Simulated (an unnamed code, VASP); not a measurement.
# Cross-check of GeSe (puckered GeSe bilayer, AA) between VASP and the unnamed code, part 2 of 2

Wanted: the spread between two codes on one cell, functional and k mesh. Of the first pair: The structure shown is the start of the unnamed-code relaxation below; VASP solves that cell, so the two are compared at the walk's first step.

VASP 6.6.1 and the unnamed code.

So far: The starting structure; the unnamed code: relaxation, PBE with D3(BJ); VASP: single point, PBE with D3(BJ), start cell, pair 1.

## Step 3: VASP: single point, PBE with D3(BJ), start cell, pair 1 (continued)

Level of this step: PBE with D3(BJ); plane waves and PAW (Ge_d, Se) (VASP).

Numbers of over 12 decimals in the logs are rounded to 6 here.

From OUTCAR (step 3):

```text
ion  position               nearest neighbor table
   1  0.060  0.000  0.414-   6 2.55   5 2.57   5 2.57
   2  0.560  0.500  0.468-   5 2.55   6 2.57   6 2.57
   3  0.060  0.000  0.532-   8 2.55   7 2.57   7 2.57
   4  0.560  0.500  0.586-   7 2.55   8 2.57   8 2.57
   5  0.440  0.500  0.416-   2 2.55   1 2.57   1 2.57
   6  0.940  0.000  0.466-   1 2.55   2 2.57   2 2.57
   7  0.440  0.500  0.534-   4 2.55   3 2.57   3 2.57
   8  0.940  0.000  0.584-   3 2.55   4 2.57   4 2.57

  LATTYP: Found a simple orthorhombic cell.
 ALAT       =     3.9800000000
 B/A-ratio  =     1.0703517588
 C/A-ratio  =    11.9075376884

 Subroutine GETGRP returns: Found  4 space group operations
 (whereof  2 operations were pure point group operations)

The static configuration has the point symmetry C_1h.
 The point group associated with its full space group is C_2v.

 Found     25 irreducible k-points:

   k-points           NKPTS =     25   k-points in BZ     NKDIM =     25   number of bands    NBANDS=     49

   dimension x,y,z NGX =    28 NGY =   28 NGZ =  320
   dimension x,y,z NGXF=    56 NGYF=   56 NGZF=  640

   ENCUT  =  410.0 eV  30.13 Ry    5.49 a.u.   7.03  6.57 78.24*2*pi/ulx,y,z

   NELECT =      80.0000    total number of electrons

 k-points in reciprocal lattice and weights: Automatic mesh
   0.00000000  0.00000000  0.00000000       0.016
   0.12500000  0.00000000  0.00000000       0.031
   0.25000000  0.00000000  0.00000000       0.031
   0.37500000  0.00000000  0.00000000       0.031
   0.50000000  0.00000000  0.00000000       0.016
   0.00000000  0.12500000  0.00000000       0.031
   0.12500000  0.12500000  0.00000000       0.062
   0.25000000  0.12500000  0.00000000       0.062
   0.37500000  0.12500000  0.00000000       0.062
[...]
0.37500000  0.50000000  0.00000000       0.031
   0.50000000  0.50000000  0.00000000       0.016

 dipolmoment           0.000000      0.000000     -0.000000 electrons x Angstroem

 average (electrostatic) potential at core
       1 -81.7548       2 -81.7993       3 -81.7993       4 -81.7548       5 -60.8217
       6 -61.0461       7 -61.0461       8 -60.8217

 E-fermi :  -2.0613

 k-point     1 :       0.0000    0.0000    0.0000
  band No.  band energies     occupation
    ...
     36      -4.6696      2.00000
     37      -4.2868      2.00000
     38      -4.1716      2.00000
     39      -3.4878      2.00000
     40      -2.5660      1.99992
     41      -1.2625      0.00000
     42      -0.5739      0.00000
     43      -0.3042      0.00000
     44      -0.2238      0.00000
     45       0.2965      0.00000
    ...

 k-point     2 :       0.1250    0.0000    0.0000
  band No.  band energies     occupation
    ...
     36      -4.6498      2.00000
     37      -3.9657      2.00000
     38      -3.9515      2.00000
     39      -3.6605      2.00000
     40      -2.6935      1.99999
     41      -1.2202      0.00000
     42      -0.4468      0.00000
     43      -0.1813      0.00000
     44      -0.1420      0.00000
     45       0.0187      0.00000
    ...

 k-point     3 :       0.2500    0.0000    0.0000
  band No.  band energies     occupation
    ...
     36      -4.6383      2.00000
     37      -4.1539      2.00000
     38      -3.3513      2.00000
     39      -3.2823      2.00000
     40      -3.0473      2.00000
     41      -1.0352      0.00000
     42      -0.9344      0.00000
     43      -0.7991      0.00000
     44      -0.1023      0.00000
     45      -0.0036      0.00000
    ...

 Edisp (eV)   -2.30440

  Total       2.88865     1.02824     4.28134     0.00000     0.00000     0.00000
  in kB       5.75981     2.05025     8.53676     0.00000     0.00000     0.00000
  external pressure =        5.45 kB  Pullay stress =        0.00 kB

  energy-cutoff  :      410.00
  volume of cell :      803.52
      direct lattice vectors                 reciprocal lattice vectors
     4.260000000  0.000000000  0.000000000     0.234741784  0.000000000  0.000000000
     0.000000000  3.980000000  0.000000000     0.000000000  0.251256281  0.000000000
     0.000000000  0.000000000 47.392000000     0.000000000  0.000000000  0.021100608

 POSITION                                       TOTAL-FORCE (eV/Angst)
 -----------------------------------------------------------------------------------
      0.25560      0.00000     19.60000        -0.400203      0.000000     -0.192702
      2.38560      1.99000     22.19600        -0.565287      0.000000      0.084914
      0.25560      0.00000     25.19600        -0.565287      0.000000     -0.084914
      2.38560      1.99000     27.79200        -0.400203      0.000000      0.192702
      1.87440      1.99000     19.70000         0.389378      0.000000     -0.441317
      4.00440      0.00000     22.09600         0.576112      0.000000      0.107800
      1.87440      1.99000     25.29600         0.576112      0.000000     -0.107800
      4.00440      0.00000     27.69200         0.389378      0.000000      0.441317
 -----------------------------------------------------------------------------------
    total drift:                               -0.002721      0.000000      0.000104

  FREE ENERGIE OF THE ION-ELECTRON SYSTEM (eV)
  ---------------------------------------------------
  free  energy   TOTEN  =       -35.8124032687 eV

  energy  without entropy=      -35.8123974165  energy(sigma->0) =      -35.81240034

 vacuum level on the upper side and lower side of the slab         2.070         2.070

 total charge
# of ion       s       p       d       tot
------------------------------------------
    1        1.320   0.814  10.021  12.155
    2        1.330   0.808  10.026  12.164
    3        1.330   0.808  10.026  12.164
    4        1.320   0.814  10.021  12.155
    5        1.473   2.325   0.034   3.832
    6        1.477   2.316   0.038   3.832
    7        1.477   2.316   0.038   3.832
    8        1.473   2.325   0.034   3.832
--------------------------------------------------
tot         11.201  12.527  40.237  63.965

[... 3 further parts left out ...]
```

## Step 4: Differences

Known differences besides the potentials themselves: the unnamed code cuts the interaction across the vacuum, VASP repeats the sheet with a dipole correction (LDIPOL); the data sets hold 120 valence electrons in the unnamed code (on its default PAW (the set named soft_2) files) and 80 in VASP; the cutoff is 420 eV in the unnamed code and 410 eV in VASP. Total energies have different zeros and are not compared.

Forces (eV/Å; atoms numbered as in POSCAR):

```csv
atom,"unnamed code x, y, z","VASP x, y, z"
Ge1,"-0.387, 0.000, -0.180","-0.400, 0.000, -0.193"
Ge2,"-0.552, 0.000, 0.065","-0.565, 0.000, 0.085"
Ge3,"-0.552, 0.000, -0.065","-0.565, 0.000, -0.085"
Ge4,"-0.387, 0.000, 0.180","-0.400, 0.000, 0.193"
Se5,"0.377, 0.000, -0.428","0.389, 0.000, -0.441"
Se6,"0.562, 0.000, 0.093","0.576, 0.000, 0.108"
Se7,"0.562, 0.000, -0.093","0.576, 0.000, -0.108"
Se8,"0.377, 0.000, 0.428","0.389, 0.000, 0.441"
```

The forces differ by 12 meV/Å r.m.s., which is 3.6 % of the r.m.s. force of 0.318 eV/Å (both taken over all components). Where the cell holds vacuum, a pressure given here is an average over it and none of the material.

## Step 5: unnamed code: relaxation, PBE with D3(BJ)

This run makes the geometry at which the two programs are then compared.

The structure compared here is the end of the unnamed-code relaxation.

This is the run of step 2 again, met here at its other cell.

## Step 6: VASP: single point, PBE with D3(BJ), relaxed cell, pair 2

The same cell, functional, mesh and smearing now go to VASP, with its own data sets.

Contents of INCAR:

```
SYSTEM = GeSe
PREC = Accurate
ENCUT = 410
EDIFF = 1E-06
NELM = 120
ISMEAR = -1
SIGMA = 0.05
LREAL = .FALSE.
ALGO = Normal
GGA = PE
IVDW = 12
NBANDS = 49
LORBIT = 11
LWAVE = .FALSE.
LCHARG = .FALSE.
ISIF = 2
LDIPOL = .TRUE.
IDIPOL = 3
DIPOL = 0.5 0.5 0.5
LVHAR = .TRUE.
LASPH = .TRUE.
GGA_COMPAT = .FALSE.
EFERMI = MIDGAP
NELMDL = -8
KPAR = 2
```

Contents of POSCAR:

```
GeSe
1.0
    4.2537945999      0.0000000000      0.0000000000
    0.0000000000      3.9483940563      0.0000000000
    0.0000000000      0.0000000000     47.3920000006
Ge Se
4 4
Direct
    0.0457670497      0.0000000000      0.4128537293
    0.5403244846      0.5000000000      0.4650590143
    0.0403244846      0.0000000000      0.5349409857
    0.5457670497      0.5000000000      0.5871462707
    0.4554800916      0.5000000000      0.4108895104
    0.9584283741      0.0000000000      0.4666115314
    0.4584283741      0.5000000000      0.5333884686
    0.9554800916      0.0000000000      0.5891104896
```

Contents of KPOINTS:

```
Automatic mesh
0
Gamma
8 8 1
0 0 0
```

PAW data sets: Ge_d and Se (PBE family, release 64).

On the command line:

```console
mpirun -np 2 vasp_std
```

The log of the run:

```text
[... set-up lines as in an earlier step ...]
 entering main loop
       N       E                     dE             d eps       ncg     rms          rms(c)
DAV:   1     0.630767258864E+03    0.63077E+03   -0.32333E+04  2882   0.151E+03
DAV:   2     0.699833088725E+02   -0.56078E+03   -0.54452E+03  3254   0.329E+02
DAV:   3    -0.277968444962E+02   -0.97780E+02   -0.95589E+02  3458   0.153E+02
DAV:   4    -0.339214269658E+02   -0.61246E+01   -0.60033E+01  2844   0.426E+01
[...]
DAV:  26    -0.337631238802E+02   -0.17293E-05   -0.54988E-08  1732   0.604E-04    0.762E-05
DAV:  27    -0.337631252300E+02   -0.13498E-05   -0.37713E-08  1688   0.516E-04    0.466E-05
DAV:  28    -0.337631256691E+02   -0.43915E-06   -0.14119E-08  1613   0.376E-04
   1 F= -.36046233E+02 E0= -.36046232E+02  d E =-.219706E-05
```

OUTCAR, selected parts (step 6):

```text
 Edisp (eV)   -2.28311

  Total      -0.18616    -0.16873    -0.10796     0.00000     0.00000     0.00000
  in kB      -0.37470    -0.33963    -0.21731     0.00000     0.00000     0.00000
  external pressure =       -0.31 kB  Pullay stress =        0.00 kB

 POSITION                                       TOTAL-FORCE (eV/Angst)
 -----------------------------------------------------------------------------------
      0.19468      0.00000     19.56596        -0.009830      0.000000     -0.017292
      2.29843      1.97420     22.04008        -0.010750      0.000000      0.017494
      0.17153      0.00000     25.35192        -0.010750      0.000000     -0.017494
      2.32158      1.97420     27.82604        -0.009830      0.000000      0.017292
      1.93752      1.97420     19.47288         0.009439      0.000000     -0.015223
      4.07696      0.00000     22.11365         0.011141      0.000000      0.014534
      1.95006      1.97420     25.27835         0.011141      0.000000     -0.014534
      4.06442      0.00000     27.91912         0.009439      0.000000      0.015223
 -----------------------------------------------------------------------------------
    total drift:                               -0.002534      0.000000      0.000042

  FREE ENERGIE OF THE ION-ELECTRON SYSTEM (eV)
  ---------------------------------------------------
  free  energy   TOTEN  =       -36.0462326613 eV

  energy  without entropy=      -36.0462304642  energy(sigma->0) =      -36.04623156

[... 1 part as in an earlier step ...]

[... 2 further parts left out ...]
[key lines of the parts left out:]
E-fermi :  -1.9794
```

## Step 7: Side by side

What differs besides the data sets and the points named for the pairs above, as far as they apply: the data sets hold 120 valence electrons in the unnamed code (on its default PAW (the set named soft_2) files) and 80 in VASP. Total energies have different zeros and are not compared.

Compared:

```csv
quantity,unnamed code,VASP,difference
gap on the k mesh (eV),1.117,1.115,+0.002
```

The largest component of a force difference here is 16 meV/Å. A gap on the mesh is an upper bound, since the band edges may lie between its points. Where the cell holds vacuum, a pressure given here is an average over it and none of the material.

## Step 8: Summary of results

| Item | Value |
| --- | --- |
| r.m.s. force difference (single point, PBE with D3(BJ), start cell, pair 1) | 3.6 % of the r.m.s. force |
| difference in gap on the k mesh (single point, PBE with D3(BJ), relaxed cell, pair 2) | 0.0018 eV |
| r.m.s. force difference (single point, PBE with D3(BJ), relaxed cell, pair 2) | 10 meV/Å |

The r.m.s. force difference is 3.6 % of the r.m.s. force (single point, PBE with D3(BJ), start cell, pair 1), beyond the 3 % picked in this series as the mark of a large difference. The data sets hold unlike numbers of valence electrons (120 in the unnamed code and 80 in VASP), so part of the differences may come from the potentials. Such differences can come from data sets, numerical settings and the points named under the comparisons, not from the functional's error against experiment.

[Lines on the potential files, build, host, timing and source positions are cut from VASP's logs without a mark.]

[Logs are printed without paths, hosts, clocks, repeated set-up lines and the standing remarks that a program may print on its own settings, such as how far it seeks lower states.]

[Hosts, paths, dates, database ids (printed as entryN), source tags and the programs' standing remarks are cut or masked in the printed files.]

[VASP runs that did not converge can be left out without a line of their own.]
